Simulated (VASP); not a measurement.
Output of a VASP run:

### OUTCAR
```
 ion  position               nearest neighbor table
   1  0.333  0.667  0.000-   5 2.44   5 2.44   3 2.44   3 2.44   4 2.44   4 2.44   6 2.83   2 2.83
                             2 2.83   6 2.83   6 2.83   2 2.83
   2  0.667  0.333  0.000-   5 2.44   5 2.44   3 2.44   3 2.44   4 2.44   4 2.44   6 2.83   1 2.83
                             1 2.83   6 2.83   6 2.83   1 2.83
   3  0.500  0.000  0.500-   1 2.44   2 2.44   1 2.44   2 2.44   4 2.45   5 2.45   4 2.45   5 2.45
                             6 3.16   6 3.16   6 3.16   6 3.16
   4  0.500  0.500  0.500-   1 2.44   2 2.44   1 2.44   2 2.44   5 2.45   5 2.45   3 2.45   3 2.45
                             6 3.16   6 3.16   6 3.16   6 3.16
   5  0.000  0.500  0.500-   1 2.44   2 2.44   1 2.44   2 2.44   4 2.45   4 2.45   3 2.45   3 2.45
                             6 3.16   6 3.16   6 3.16   6 3.16
   6  0.000  0.000  0.000-   1 2.83   2 2.83   2 2.83   1 2.83   2 2.83   1 2.83   3 3.16   3 3.16
                             3 3.16   3 3.16   5 3.16   5 3.16   5 3.16   4 3.16   4 3.16   5 3.16
  LATTYP: Found a hexagonal cell.
 ALAT       =     4.9090000000
 C/A-ratio  =     0.8077001426
 Subroutine PRICEL returns:
 Original cell was already a primitive cell.
 Subroutine GETGRP returns: Found 24 space group operations
The static configuration has the point symmetry D_6h.
The dynamic configuration has the point symmetry D_6h.
The overall configuration has the point symmetry D_6h.
 Subroutine INISYM returns: Found 24 space group operations
 Subroutine IBZKPT returns following result:
 Found     20 irreducible k-points:

 Following reciprocal coordinates:
            Coordinates               Weight
  0.000000  0.000000  0.000000      1.000000
  0.200000  0.000000  0.000000      6.000000
  0.400000  0.000000  0.000000      6.000000
  0.200000  0.200000  0.000000      6.000000
  0.400000  0.200000  0.000000      6.000000
  0.000000  0.000000  0.166667      2.000000
  0.200000  0.000000  0.166667     12.000000
  0.400000  0.000000  0.166667     12.000000
  0.200000  0.200000  0.166667     12.000000
  0.400000  0.200000  0.166667     12.000000
  0.000000  0.000000  0.333333      2.000000
  0.200000  0.000000  0.333333     12.000000
  0.400000  0.000000  0.333333     12.000000
  0.200000  0.200000  0.333333     12.000000
  0.400000  0.200000  0.333333     12.000000
  0.000000  0.000000  0.500000      1.000000
  0.200000  0.000000  0.500000      6.000000
  0.400000  0.000000  0.500000      6.000000
  0.200000  0.200000  0.500000      6.000000
  0.400000  0.200000  0.500000      6.000000
   k-points           NKPTS =     20   k-points in BZ     NKDIM =     20   number of bands    NBANDS=     49
   number of dos      NEDOS =    301   number of ions     NIONS =      6
   total plane-waves  NPLWV =  18816
   dimension x,y,z NGX =    28 NGY =   28 NGZ =   24
   dimension x,y,z NGXF=    56 NGYF=   56 NGZF=   48
   ions per type =               5   1
   PREC   = accura    normal or accurate (medium, high low for compatibility)
   ISTART =      0    job   : 0-new  1-cont  2-samecut
   ICHARG =      2    charge: 1-file 2-atom 10-const
   ISPIN  =      2    spin polarized calculation?
   LNONCOLLINEAR =      F non collinear calculations
   LSORBIT =      F    spin-orbit coupling
   INIWAV =      1    electr: 0-lowe 1-rand  2-diag
   ENCUT  =  300.0 eV  22.05 Ry    4.70 a.u.   6.93  6.93  5.60*2*pi/ulx,y,z
   NELM   =    100;   NELMIN=  2; NELMDL= -5     # of ELM steps
   EDIFF  = 0.1E-05   stopping-criterion for ELM
   LREAL  =      F    real-space projection
   NLSPLINE    = F    spline interpolate recip. space projectors
   LMAXMIX     =    6 max onsite mixed and CHGCAR
   VOSKOWN=      0    Vosko Wilk Nusair interpolation
   EDIFFG = 0.1E-04   stopping-criterion for IOM
   NSW    =      0    number of steps for IOM
   NBLOCK =      1;   KBLOCK =      1    inner block; outer block
   IBRION =     -1    ionic relax: 0-MD 1-quasi-New 2-CG
   NFREE  =      0    steps in history (QN), initial steepest desc. (CG)
   ISIF   =      2    stress and relaxation
   ISYM   =      2    0-nonsym 1-usesym 2-fastsym
   TEIN   =    0.0    initial temperature
   TEBEG  =    0.0;   TEEND  =   0.0 temperature during run
   SMASS  =  -3.00    Nose mass-parameter (am)
   PSTRESS=    0.0 pullay stress
   NELECT =      68.0000    total number of electrons
...
```

File OSZICAR:
```
...
DAV:  36    -0.446070112668E+02   -0.20537E-03   -0.68238E-05  5984   0.115E-01    0.811E-01
DAV:  37    -0.446070273904E+02   -0.16124E-04   -0.55741E-06  4806   0.175E-02    0.811E-01
DAV:  38    -0.446071218695E+02   -0.94479E-04   -0.63150E-06  3879   0.519E-02    0.815E-01
DAV:  39    -0.446080378461E+02   -0.91598E-03   -0.22441E-04  5077   0.351E-01    0.877E-01
DAV:  40    -0.446066910151E+02    0.13468E-02   -0.34554E-04  4899   0.510E-01    0.786E-01
DAV:  41    -0.446036004625E+02    0.30906E-02   -0.22064E-03  5229   0.126E+00    0.643E-01
DAV:  42    -0.446043205339E+02   -0.72007E-03   -0.48539E-04  5899   0.317E-01    0.677E-01
DAV:  43    -0.446037275534E+02    0.59298E-03   -0.18659E-04  5731   0.278E-01    0.662E-01
DAV:  44    -0.446025193201E+02    0.12082E-02   -0.53882E-04  5324   0.572E-01    0.605E-01
DAV:  45    -0.446022895331E+02    0.22979E-03   -0.29145E-04  7005   0.173E-01    0.649E-01
DAV:  46    -0.445987254290E+02    0.35641E-02   -0.10355E-02  4923   0.263E+00    0.652E-01
DAV:  47    -0.445993684062E+02   -0.64298E-03   -0.50000E-03  6593   0.741E-01    0.920E-01
DAV:  48    -0.445996466239E+02   -0.27822E-03   -0.16295E-03  5757   0.665E-01    0.904E-01
DAV:  49    -0.445998602872E+02   -0.21366E-03   -0.11026E-03  5476   0.171E-01    0.104E+00
DAV:  50    -0.445998632091E+02   -0.29219E-05   -0.63312E-05  5999   0.603E-02    0.103E+00
DAV:  51    -0.446007670927E+02   -0.90388E-03   -0.57947E-03  5033   0.180E+00    0.898E-01
DAV:  52    -0.446003825393E+02    0.38455E-03   -0.12574E-03  5230   0.772E-01    0.908E-01
DAV:  53    -0.446005456911E+02   -0.16315E-03   -0.17198E-04  5695   0.122E-01    0.922E-01
DAV:  54    -0.446006006179E+02   -0.54927E-04   -0.22734E-05  6667   0.419E-02    0.941E-01
DAV:  55    -0.446004772744E+02    0.12334E-03   -0.33680E-05  5248   0.875E-02    0.933E-01
DAV:  56    -0.445997718054E+02    0.70547E-03   -0.85742E-04  4652   0.451E-01    0.122E+00
DAV:  57    -0.445998987278E+02   -0.12692E-03   -0.15162E-04  5072   0.106E-01    0.117E+00
DAV:  58    -0.445999857264E+02   -0.86999E-04   -0.37720E-05  5398   0.167E-01    0.125E+00
DAV:  59    -0.446001445895E+02   -0.15886E-03   -0.13788E-04  5200   0.246E-01    0.123E+00
DAV:  60    -0.446007746450E+02   -0.63006E-03   -0.99788E-04  4713   0.510E-01    0.102E+00
DAV:  61    -0.446007964998E+02   -0.21855E-04   -0.33283E-04  6034   0.319E-01    0.905E-01
DAV:  62    -0.446009821172E+02   -0.18562E-03   -0.15667E-04  5382   0.113E-01    0.722E-01
DAV:  63    -0.446011449027E+02   -0.16279E-03   -0.12003E-04  5205   0.101E-01    0.623E-01
DAV:  64    -0.446012859018E+02   -0.14100E-03   -0.10666E-04  5251   0.918E-02    0.528E-01
DAV:  65    -0.446014420318E+02   -0.15613E-03   -0.15540E-04  5107   0.117E-01    0.422E-01
DAV:  66    -0.446015780322E+02   -0.13600E-03   -0.21386E-04  5192   0.140E-01    0.340E-01
DAV:  67    -0.446016159998E+02   -0.37968E-04   -0.76476E-05  5474   0.516E-02    0.296E-01
DAV:  68    -0.446016233257E+02   -0.73258E-05   -0.62144E-06  4481   0.128E-02    0.278E-01
DAV:  69    -0.446016281121E+02   -0.47865E-05   -0.46683E-07  2052   0.731E-03    0.272E-01
DAV:  70    -0.446016375409E+02   -0.94288E-05   -0.19204E-06  2412   0.127E-02    0.251E-01
DAV:  71    -0.446016463004E+02   -0.87595E-05   -0.27551E-06  2771   0.136E-02    0.219E-01
DAV:  72    -0.446016553539E+02   -0.90535E-05   -0.27967E-06  2883   0.132E-02    0.192E-01
DAV:  73    -0.446016526825E+02    0.26714E-05   -0.79728E-07  2058   0.966E-03    0.196E-01
DAV:  74    -0.446016521573E+02    0.52521E-06   -0.16520E-07  1991   0.267E-03
   1 F= -.44601652E+02 E0= -.44478333E+02  d E =-.246638E+00  mag=     6.0723
```

**OUTCAR**
```
------------------------ aborting loop because EDIFF is reached ----------------------------------------
  FORCE on cell =-STRESS in cart. coord.  units (eV):
  Direction    XX          YY          ZZ          XY          YZ          ZX
  --------------------------------------------------------------------------------------
  Total       -3.7766683     -3.7766688     -4.3543845      0.0000000      0.0000000      0.0000000
  in kB      -73.1239277    -73.1239377    -84.3096804      0.0000000      0.0000000      0.0000000
  external PRESSURE =     -76.8525153 kB  Pullay stress =       0.0000000 kB
  volume of cell :       82.75
      direct lattice vectors                 reciprocal lattice vectors
     4.909000000  0.000000000  0.000000000     0.203707476  0.117610558  0.000000000
    -2.454500000  4.251319000  0.000000000     0.000000000  0.235221116  0.000000000
     0.000000000  0.000000000  3.965000000     0.000000000  0.000000000  0.252206810
 POSITION                                       TOTAL-FORCE (eV/Angst)
 -----------------------------------------------------------------------------------
     -0.00000      2.83421      0.00000        -0.000000      0.000000      0.000000
      2.45450      1.41710      0.00000         0.000000      0.000000     -0.000000
      2.45450      0.00000      1.98250         0.000000      0.000000      0.000000
      1.22725      2.12566      1.98250         0.000000      0.000000      0.000000
     -1.22725      2.12566      1.98250         0.000000      0.000000      0.000000
      0.00000      0.00000      0.00000         0.000000      0.000000      0.000000
 -----------------------------------------------------------------------------------
    total drift:                                0.000000      0.000000      0.000000
  FREE ENERGIE OF THE ION-ELECTRON SYSTEM (eV)
  ---------------------------------------------------
  free  energy   TOTEN  =       -44.6016521573 eV

  energy  without entropy=      -44.3550143330  energy(sigma->0) =      -44.47833325

 total charge

# of ion       s       p       d       f       tot
--------------------------------------------------
    1        0.533   0.442   8.349   0.000   9.325
    2        0.533   0.442   8.349   0.000   9.325
    3        0.532   0.464   8.306   0.000   9.302
    4        0.532   0.464   8.306   0.000   9.302
    5        0.532   0.464   8.306   0.000   9.302
    6        2.043   5.581   0.532   7.024  15.180
--------------------------------------------------
tot          4.704   7.856  42.150   7.024  61.733

 magnetization (x)

# of ion       s       p       d       f       tot
--------------------------------------------------
    1       -0.001   0.013  -0.185   0.000  -0.173
    2       -0.001   0.013  -0.185   0.000  -0.173
    3       -0.002   0.008  -0.249   0.000  -0.243
    4       -0.002   0.008  -0.249   0.000  -0.243
    5       -0.002   0.008  -0.249   0.000  -0.243
    6        0.001  -0.053   0.092   6.790   6.829
--------------------------------------------------
tot         -0.007  -0.003  -1.026   6.790   5.755
```
(Selected blocks of OUTCAR.)

**POSCAR**
```
GdNi5
1
    4.9090000000     0.0000000000     0.0000000000
   -2.4545000000     4.2513190000     0.0000000000
    0.0000000000     0.0000000000     3.9650000000
Ni Gd
5 1
Direct
  0.3333330000   0.6666670000   0.0000000000
  0.6666670000   0.3333330000   0.0000000000
  0.5000000000   0.0000000000   0.5000000000
  0.5000000000   0.5000000000   0.5000000000
  0.0000000000   0.5000000000   0.5000000000
  0.0000000000   0.0000000000   0.0000000000
```

Reconstruct the remaining input files.

One answer among several that fit: the input of the run itself, PBEsol GGA, plane waves, VASP's PBE PAW potentials (set 64).

INCAR:
```
SYSTEM = GdNi5
PREC = Accurate
ENCUT = 300
EDIFF = 1E-6
NELM = 100
ALGO = Normal
LREAL = .FALSE.
LASPH = .TRUE.
ISMEAR = -1
SIGMA = 0.1
GGA = PS
LMAXMIX = 6
LWAVE = .FALSE.
LCHARG = .FALSE.
ISIF = 2
ISPIN = 2
MAGMOM = 2.0 2.0 2.0 2.0 2.0 7.0
LORBIT = 11
```

### KPOINTS
```
kpoints
0
G
  5 5 6
```

POTCAR, in this order: Ni Gd (PBE.64 set). Program: vasp_std.

At this cut-off the stress carries a Pulay error, which pulls relaxed volumes low.

The structure comes from a measured GdNi5 entry of the Crystallography Open Database, whose conditions weren't checked. The cell was not relaxed at this level.
